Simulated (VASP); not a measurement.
Calculation: LDA (Ceperley-Alder, Perdew-Zunger), VASP's LDA PAW potentials (set 64) (plane waves; VASP 6.6.1).

VASP input:

### KPOINTS
```
Automatic mesh
0
Gamma
9 9 7
0 0 0
```

**POSCAR**
```
Ga
1
    2.0654684127    -3.5426848993    -0.0000000000
    2.0654684127     3.5426848993     0.0000000000
    0.0000000000    -0.0000000000     4.1786859085
Ga
4
Direct
  0.1547997681   0.8452002319   0.9149294566
  0.3452002319   0.6547997681   0.4149294566
  0.6547997681   0.3452002319   0.5850705434
  0.8452002319   0.1547997681   0.0850705434
```

INCAR:
```
SYSTEM = Ga
PREC = Accurate; ENCUT = 500; LREAL = F
LASPH = T
EDIFF = 1E-6; NELM = 100; ALGO = Normal
LMAXMIX = 4
ISMEAR = 1; SIGMA = 0.1
IBRION = 2; NSW = 40; ISIF = 3
EDIFFG = -0.02; PSTRESS = 200
LWAVE = F; LCHARG = F
```

POTCAR, in this order: Ga_d (LDA.64 set). Program: vasp_std.

Output

File OSZICAR:
```
       N       E                     dE             d eps       ncg     rms          rms(c)
DAV:   1     0.350959724107E+03    0.35096E+03   -0.25247E+04  6419   0.332E+03
DAV:   2     0.264697008576E+02   -0.32449E+03   -0.31869E+03  6376   0.562E+02
DAV:   3    -0.129293306447E+02   -0.39399E+02   -0.39059E+02  6900   0.156E+02
DAV:   4    -0.140677681859E+02   -0.11384E+01   -0.11353E+01  7061   0.310E+01
DAV:   5    -0.140918662433E+02   -0.24098E-01   -0.24095E-01  7483   0.455E+00    0.349E+00
DAV:   6    -0.138561597220E+02    0.23571E+00   -0.36887E-01  7539   0.998E+00    0.178E+00
DAV:   7    -0.137866394624E+02    0.69520E-01   -0.10168E-01  8953   0.364E+00    0.363E-01
DAV:   8    -0.137819747553E+02    0.46647E-02   -0.22980E-02  6683   0.179E+00    0.606E-02
DAV:   9    -0.137820450879E+02   -0.70333E-04   -0.14940E-03  7299   0.484E-01    0.299E-02
DAV:  10    -0.137820208956E+02    0.24192E-04   -0.38403E-04  7579   0.273E-01    0.526E-03
DAV:  11    -0.137820236832E+02   -0.27876E-05   -0.39130E-05  7229   0.812E-02    0.616E-03
DAV:  12    -0.137820217930E+02    0.18902E-05   -0.14667E-05  6957   0.570E-02    0.738E-04
DAV:  13    -0.137820218908E+02   -0.97725E-07   -0.12717E-06  4421   0.109E-02
   1 F= -.61482317E+01 E0= -.61482005E+01  d E =-.614823E+01
       N       E                     dE             d eps       ncg     rms          rms(c)
DAV:   1    -0.137701674396E+02    0.11854E-01   -0.52601E-02  7336   0.270E+00    0.302E-01
DAV:   2    -0.137684260165E+02    0.17414E-02   -0.72030E-03  7502   0.124E+00    0.136E-01
DAV:   3    -0.137679334684E+02    0.49255E-03   -0.80420E-04  9989   0.313E-01    0.376E-02
DAV:   4    -0.137678844032E+02    0.49065E-04   -0.15862E-04  6616   0.110E-01    0.659E-03
DAV:   5    -0.137678832405E+02    0.11628E-05   -0.15905E-05  7565   0.379E-02    0.163E-03
DAV:   6    -0.137678832160E+02    0.24458E-07   -0.53366E-07  3528   0.723E-03
   2 F= -.61483854E+01 E0= -.61483786E+01  d E =-.153777E-03
       N       E                     dE             d eps       ncg     rms          rms(c)
DAV:   1    -0.137686829021E+02   -0.79966E-03   -0.15921E-04  7345   0.149E-01    0.166E-02
DAV:   2    -0.137686776614E+02    0.52408E-05   -0.22122E-05  7131   0.688E-02    0.749E-03
DAV:   3    -0.137686760982E+02    0.15632E-05   -0.17797E-06  3676   0.173E-02    0.202E-03
DAV:   4    -0.137686759989E+02    0.99286E-07   -0.10787E-06  3359   0.993E-03
   3 F= -.61483843E+01 E0= -.61483758E+01  d E =-.152594E-03
       N       E                     dE             d eps       ncg     rms          rms(c)
DAV:   1    -0.137738806163E+02   -0.52045E-02   -0.27435E-02  8066   0.133E+00    0.173E-01
DAV:   2    -0.137733541193E+02    0.52650E-03   -0.20071E-03  7383   0.694E-01    0.960E-02
DAV:   3    -0.137730916784E+02    0.26244E-03   -0.49815E-04  9234   0.254E-01    0.166E-02
DAV:   4    -0.137731003039E+02   -0.86255E-05   -0.15220E-04  6403   0.115E-01    0.745E-03
DAV:   5    -0.137730989843E+02    0.13197E-05   -0.90671E-06  7868   0.290E-02    0.312E-03
DAV:   6    -0.137730988687E+02    0.11552E-06   -0.13070E-06  4100   0.166E-02
   4 F= -.61485074E+01 E0= -.61485207E+01  d E =-.123128E-03
```

File OUTCAR:
```
------------------------ aborting loop because EDIFF is reached ----------------------------------------
  FORCE on cell =-STRESS in cart. coord.  units (eV):
  Direction    XX          YY          ZZ          XY          YZ          ZX
  --------------------------------------------------------------------------------------
  Total        7.6124192      7.6524246      7.6168960      0.0000000     -0.0000000      0.0000000
  in kB      199.6807091    200.7300895    199.7981400      0.0000000     -0.0000000      0.0000000
  external PRESSURE =       0.0696462 kB  Pullay stress =     200.0000000 kB
  volume of cell :       61.08
      direct lattice vectors                 reciprocal lattice vectors
     2.061660880 -3.546768472 -0.000000000     0.242522912 -0.140973397  0.000000000
     2.061660880  3.546768472  0.000000000     0.242522912  0.140973397 -0.000000000
     0.000000000  0.000000000  4.176544383     0.000000000 -0.000000000  0.239432389
 POSITION                                       TOTAL-FORCE (eV/Angst)
 -----------------------------------------------------------------------------------
      2.06166      2.45052      3.82233         0.000000     -0.001759      0.012603
      2.06166      1.09625      1.73406         0.000000      0.001759      0.012603
      2.06166     -1.09625      2.44249         0.000000     -0.001759     -0.012603
      2.06166     -2.45052      0.35422         0.000000      0.001759     -0.012603
 -----------------------------------------------------------------------------------
    total drift:                                0.000000     -0.000000      0.000000
  FREE ENERGIE OF THE ION-ELECTRON SYSTEM (eV)
  ---------------------------------------------------
  free  energy   TOTEN  =       -13.7730988687 eV

  energy  without entropy=      -13.7731386579  energy(sigma->0) =      -13.77311213
  enthalpy is  TOTEN    =        -6.1485073897 eV   P V=        7.6245914790

 reached required accuracy - stopping structural energy minimisation
```
(Selected blocks of OUTCAR.)

CONTCAR:
```
Ga
   1.00000000000000
     2.0616608802396512   -3.5467684721416877   -0.0000000000000000
     2.0616608802396512    3.5467684721416877    0.0000000000000000
     0.0000000000000000    0.0000000000000000    4.1765443827309747
  Ga
     4
Direct
     0.1545414393359431    0.8454585606640569    0.9151891608917709
     0.3454585606640569    0.6545414393359431    0.4151891608917710
     0.6545414393359431    0.3454585606640569    0.5848108391082291
     0.8454585606640569    0.1545414393359431    0.0848108391082290
```

OUTCAR:
```
 val. band max:        7.3018313779   @ k =  -0.3333   0.3333   0.4286

 cond. band min:       7.3310619760   @ k =  -0.2222   0.2222   0.2857


 Fermi energy:         7.3108517110

 k-point     1 :       0.0000    0.0000    0.0000
  band No.  band energies     occupation
      1      -8.5326      2.00000
      2      -8.5181      2.00000
      3      -8.4382      2.00000
      4      -8.4129      2.00000
      5      -8.3963      2.00000
      6      -8.3589      2.00000
      7      -8.2835      2.00000
      8      -8.1359      2.00000
      9      -8.1218      2.00000
     10      -8.1186      2.00000
     11      -8.0741      2.00000
     12      -8.0253      2.00000
     13      -8.0187      2.00000
     14      -7.9599      2.00000
     15      -7.8983      2.00000
     16      -7.8401      2.00000
     17      -7.7310      2.00000
     18      -7.7271      2.00000
     19      -7.6509      2.00000
     20      -7.5560      2.00000
     21      -5.7698      2.00000
     22       2.8417      2.00000
     23       2.9389      2.00000
     24       5.0710      2.00000
     25       6.0554      2.00000
     26       6.2717      2.00000
     27       8.2228     -0.00000
     28       8.2380     -0.00000
     29       8.5934     -0.00000
     30      13.7056      0.00000
     31      13.8816      0.00000

 k-point     2 :       0.1111   -0.0000    0.0000
  band No.  band energies     occupation
      1      -8.5398      2.00000
      2      -8.5080      2.00000
      3      -8.4449      2.00000
      4      -8.4223      2.00000
      5      -8.3780      2.00000
      6      -8.3544      2.00000
      7      -8.2830      2.00000
      8      -8.1968      2.00000
      9      -8.1203      2.00000
     10      -8.1130      2.00000
     11      -8.0471      2.00000
     12      -8.0334      2.00000
     13      -8.0034      2.00000
     14      -7.9547      2.00000
     15      -7.8910      2.00000
     16      -7.8195      2.00000
     17      -7.7377      2.00000
...
```

The crystal is elemental Ga, held in the alpha structure. This run relaxes it under an external pressure of 20 GPa, where real gallium has already gone over to other phases, so the compressed cell is hypothetical. Symmetry was kept, so distortions that lower it aren't found. The cell is a metal: the printed band edges are only the levels next to the Fermi energy on this k-mesh, and their spacing is no band gap.
